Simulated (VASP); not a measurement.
# BaOsO3 (Pm-3m) in VASP: single point with r2SCAN+U

Aim: the single point of BaOsO3 with r2SCAN+U.

All numbers are computed with VASP 6.6.1; they aren't measurements. Logs are shortened: lines on timing, memory, paths and dates and some standing lists are left out, and cuts for length are marked.

## 1. The cell of the first run

Symmetry: Pm-3m, No. 221, cubic system. Conventional cell: a = 3.951 Å, b = 3.951 Å, c = 3.951 Å, α = 90.00°, β = 90.00°, γ = 90.00°. Within 2.6 Å of Os (site symmetry m-3m) lie 6 O at 1.98 Å. Within 2.6 Å of O (site symmetry 4/mmm) lie 2 Os at 1.98 Å. Ba (site symmetry m-3m) has 12 O at 2.79 Å and 8 Os at 3.42 Å within 3.7 Å.

## 2. Single point, r2SCAN+U, non-collinear spin, zero start, spin-orbit coupling

Contents of POSCAR:

```
BaOsO3
1.0
    3.9512208700      0.0000000000      0.0000000000
    0.0000000000      3.9512208700      0.0000000000
    0.0000000000      0.0000000000      3.9512208700
Os O Ba
1 3 1
Direct
    0.0000000000      0.0000000000      0.0000000000
    0.5000000000      0.0000000000      0.0000000000
    0.0000000000      0.5000000000      0.0000000000
    0.0000000000      0.0000000000      0.5000000000
    0.5000000000      0.5000000000      0.5000000000
```

Contents of INCAR.step1:

```
  PREC = Accurate
  ENCUT = 520
  ISMEAR = 0
  SIGMA = 0.0795
  LREAL = F
  LASPH = T
  NELM = 150
  MAGMOM = 0 0 0 0 0 0 0 0 0 0 0 0 0 0 0
  LSORBIT = T
  GGA_COMPAT = F
  LMAXMIX = 4
  LDAU = T
  LDAUTYPE = 2
  LDAUL = 2 -1 -1
  LDAUU = 2.79 0 0
  LDAUJ = 0 0 0
  NBANDS = 51
  GGA = PE
  ALGO = Normal
  EDIFF = 1E-4
  LWAVE = T
  LCHARG = F
```

Contents of INCAR.step2:

```
  PREC = Accurate
  ENCUT = 520
  EDIFF = 1E-7
  ISMEAR = 0
  SIGMA = 0.0795
  LREAL = F
  LASPH = T
  NELM = 150
  ALGO = Normal
  ISIF = 2
  LWAVE = F
  LCHARG = F
  MAGMOM = 0 0 0 0 0 0 0 0 0 0 0 0 0 0 0
  LORBIT = 11
  LSORBIT = T
  GGA_COMPAT = F
  LORBMOM = T
  LMAXMIX = 4
  LDAU = T
  LDAUTYPE = 2
  LDAUL = 2 -1 -1
  LDAUU = 2.79 0 0
  LDAUJ = 0 0 0
  LDAUPRINT = 1
  METAGGA = R2SCAN
  LMIXTAU = T
  NBANDS = 51
  ISTART = 1
```

Contents of KPOINTS:

```
Automatic mesh
0
Gamma
  5 5 5
  0.5 0.5 0.5
```

Potentials or basis: VASP PAW PBE potentials, release 64 (Os, O, Ba_sv).

Command:

```console
$ cat potpaw_PBE.64/Os/POTCAR potpaw_PBE.64/O/POTCAR potpaw_PBE.64/Ba_sv/POTCAR > POTCAR
$ cp INCAR.step1 INCAR
$ mpirun -np 1 vasp_ncl > vasp.out
$ cp INCAR.step2 INCAR
$ mpirun -np 1 vasp_ncl > vasp.out
```

OUTCAR:

```text
PREC = Accurate
   ENCUT = 520
   EDIFF = 1E-7
   ISMEAR = 0
   LREAL = F
   LASPH = T
   NELM = 150
   ISIF = 2
   LORBIT = 11
   LSORBIT = T
   METAGGA = R2SCAN
   ISTART = 1

 ion  position               nearest neighbor table
   1  0.000  0.000  0.000-   2 1.98   3 1.98   4 1.98   4 1.98   3 1.98   2 1.98   5 3.42   5 3.42
                             5 3.42   5 3.42   5 3.42   5 3.42   5 3.42   5 3.42
   2  0.500  0.000  0.000-   1 1.98   1 1.98   5 2.79   5 2.79   5 2.79   5 2.79
   3  0.000  0.500  0.000-   1 1.98   1 1.98   5 2.79   5 2.79   5 2.79   5 2.79
   4  0.000  0.000  0.500-   1 1.98   1 1.98   5 2.79   5 2.79   5 2.79   5 2.79
   5  0.500  0.500  0.500-   2 2.79   3 2.79   4 2.79   2 2.79   3 2.79   2 2.79   4 2.79   2 2.79
                             3 2.79   4 2.79   3 2.79   4 2.79   1 3.42   1 3.42   1 3.42   1 3.42

  LATTYP: Found a simple cubic cell.
 ALAT       =     3.9512208700

  Lattice vectors:

 A1 = (   3.9512208700,   0.0000000000,   0.0000000000)
 A2 = (   0.0000000000,   3.9512208700,   0.0000000000)
 A3 = (   0.0000000000,   0.0000000000,   3.9512208700)

Analysis of symmetry for initial positions (statically):
=====================================================================
 Subroutine PRICEL returns:
 Original cell was already a primitive cell.

 Routine SETGRP: Setting up the symmetry group for a
 simple cubic supercell.

 Subroutine GETGRP returns: Found 48 space group operations
 (whereof 48 operations were pure point group operations)
 out of a pool of 48 trial point group operations.

The static configuration has the point symmetry O_h .

Analysis of symmetry for dynamics (positions and initial velocities):
=====================================================================
 Subroutine PRICEL returns:
 Original cell was already a primitive cell.

 Routine SETGRP: Setting up the symmetry group for a
 simple cubic supercell.

 Subroutine GETGRP returns: Found 48 space group operations
 (whereof 48 operations were pure point group operations)
 out of a pool of 48 trial point group operations.

The dynamic configuration has the point symmetry O_h .

Analysis of structural, dynamic, and magnetic symmetry:
=====================================================================
 Subroutine PRICEL returns:
 Original cell was already a primitive cell.

 Routine SETGRP: Setting up the symmetry group for a
 simple cubic supercell.

 Subroutine GETGRP returns: Found 48 space group operations
 (whereof 48 operations were pure point group operations)
 out of a pool of 48 trial point group operations.

The overall configuration has the point symmetry O_h .

[... 745 lines left out ...]
  free  energy   TOTEN  =      -104.1611183217 eV

  energy  without entropy=     -104.1570368392  energy(sigma->0) =     -104.15907758

 orbital moment (x)

 # of ion     p       d       tot
 ----------------------------------------
  1        -0.000  -0.000  -0.000
  2        -0.000   0.000  -0.000
  3         0.000   0.000   0.000
  4        -0.000   0.000  -0.000
  5         0.000   0.000   0.000
 ----------------------------------------
           -0.000  -0.000  -0.000

 orbital moment (y)

 # of ion     p       d       tot
 ----------------------------------------
  1         0.000   0.000   0.000
  2         0.000   0.000   0.000
  3        -0.000   0.000  -0.000
  4        -0.000   0.000  -0.000
  5         0.000   0.000   0.000
 ----------------------------------------
            0.000   0.000   0.000

 orbital moment (z)

 # of ion     p       d       tot
 ----------------------------------------
  1         0.000   0.000   0.000
  2        -0.000   0.000  -0.000
  3         0.000   0.000   0.000
  4         0.000   0.000   0.000
  5         0.000   0.000   0.000
 ----------------------------------------
            0.000   0.000   0.000

 Spin-Orbit-Coupling matrix elements

 Ion:    1  E_soc:     -1.0552735
 l=   1
     0.0000000    -0.0297093    -0.0297093
    -0.0297093     0.0000000    -0.0297093
    -0.0297093    -0.0297093     0.0000000
 l=   2
     0.0000000    -0.0682789     0.0000000    -0.0682789    -0.0778907
    -0.0682789     0.0000000    -0.0584180    -0.0682789    -0.0194727
     0.0000000    -0.0584180     0.0000000    -0.0584180     0.0000000
    -0.0682789    -0.0682789    -0.0584180     0.0000000    -0.0194727
    -0.0778907    -0.0194727     0.0000000    -0.0194727     0.0000000
 l=   3
     0.0000000     0.0000000     0.0000000     0.0000000     0.0000000     0.0000000     0.0000000
     0.0000000     0.0000000     0.0000000     0.0000000     0.0000000     0.0000000     0.0000000
     0.0000000     0.0000000     0.0000000     0.0000000     0.0000000     0.0000000     0.0000000
     0.0000000     0.0000000     0.0000000     0.0000000     0.0000000     0.0000000     0.0000000
[... 69 lines left out ...]
 l=   2
     0.0000000     0.0000043     0.0000000     0.0000043     0.0000342
     0.0000043     0.0000000     0.0000257     0.0000043     0.0000086
     0.0000000     0.0000257     0.0000000     0.0000257     0.0000000
     0.0000043     0.0000043     0.0000257     0.0000000     0.0000086
     0.0000342     0.0000086     0.0000000     0.0000086     0.0000000
 l=   3
     0.0000000     0.0000000     0.0000000     0.0000000     0.0000000     0.0000000     0.0000000
     0.0000000     0.0000000     0.0000000     0.0000000     0.0000000     0.0000000     0.0000000
     0.0000000     0.0000000     0.0000000     0.0000000     0.0000000     0.0000000     0.0000000
     0.0000000     0.0000000     0.0000000     0.0000000     0.0000000     0.0000000     0.0000000
     0.0000000     0.0000000     0.0000000     0.0000000     0.0000000     0.0000000     0.0000000
     0.0000000     0.0000000     0.0000000     0.0000000     0.0000000     0.0000000     0.0000000
     0.0000000     0.0000000     0.0000000     0.0000000     0.0000000     0.0000000     0.0000000

 total charge

# of ion       s       p       d       tot
------------------------------------------
    1        0.555   0.837   6.201   7.592
    2        1.558   3.535   0.000   5.093
    3        1.558   3.535   0.000   5.093
    4        1.558   3.535   0.000   5.093
    5        2.019   5.670   0.333   8.021
--------------------------------------------------
tot          7.248  17.110   6.534  30.892

 magnetization (x)

# of ion       s       p       d       tot
------------------------------------------
    1        0.000   0.000   0.000   0.000
    2       -0.000   0.000   0.000   0.000
    3        0.000   0.000   0.000   0.000
    4       -0.000  -0.000   0.000  -0.000
    5        0.000   0.000   0.000   0.000
--------------------------------------------------
tot          0.000  -0.000   0.000  -0.000

 magnetization (y)

# of ion       s       p       d       tot
------------------------------------------
    1        0.000   0.000   0.000   0.000
    2        0.000   0.000   0.000   0.000
    3        0.000   0.000   0.000   0.000
    4       -0.000   0.000   0.000   0.000
    5       -0.000  -0.000   0.000   0.000
--------------------------------------------------
tot          0.000   0.000   0.000   0.000

 magnetization (z)

# of ion       s       p       d       tot
------------------------------------------
    1        0.000  -0.000   0.000   0.000
    2        0.000   0.000   0.000   0.000
    3       -0.000   0.000   0.000   0.000
    4        0.000  -0.000   0.000  -0.000
    5       -0.000  -0.000   0.000  -0.000
--------------------------------------------------
tot          0.000   0.000   0.000   0.000
```

OUTCAR.step1:

```text
PREC = Accurate
   ENCUT = 520
   ISMEAR = 0
   LREAL = F
   LASPH = T
   NELM = 150
   LSORBIT = T
[... 858 lines left out ...]
     0.0000000     0.0000000     0.0000000     0.0000000     0.0000000     0.0000000     0.0000000
     0.0000000     0.0000000     0.0000000     0.0000000     0.0000000     0.0000000     0.0000000
     0.0000000     0.0000000     0.0000000     0.0000000     0.0000000     0.0000000     0.0000000
     0.0000000     0.0000000     0.0000000     0.0000000     0.0000000     0.0000000     0.0000000
     0.0000000     0.0000000     0.0000000     0.0000000     0.0000000     0.0000000     0.0000000
     0.0000000     0.0000000     0.0000000     0.0000000     0.0000000     0.0000000     0.0000000

=======================================================================

 ========================================================
```

Run time: 9.2 min. Hardware: 1 thread of Intel Xeon 8259CL, shared host; peak memory 0.36 GiB.

What came out:

| Item | Value |
| --- | --- |
| Free energy | -104.1611 eV |
| Pressure | 17.4 GPa |
| Net moment | 0.00 μB per cell |
| Valence electrons inside the program's atomic spheres | Os 7.59; O 5.09; Ba 8.02 |

Moments on the atoms (μB; x, y, z):
```
Os  0.00 0.00 0.00
O   0.00 0.00 0.00
O   0.00 0.00 0.00
O   0.00 0.00 0.00
Ba  0.00 0.00 0.00
```

Caveat: the cell stands under pressure; the PAW data sets were made with another functional, which shifts forces and pressure a little.
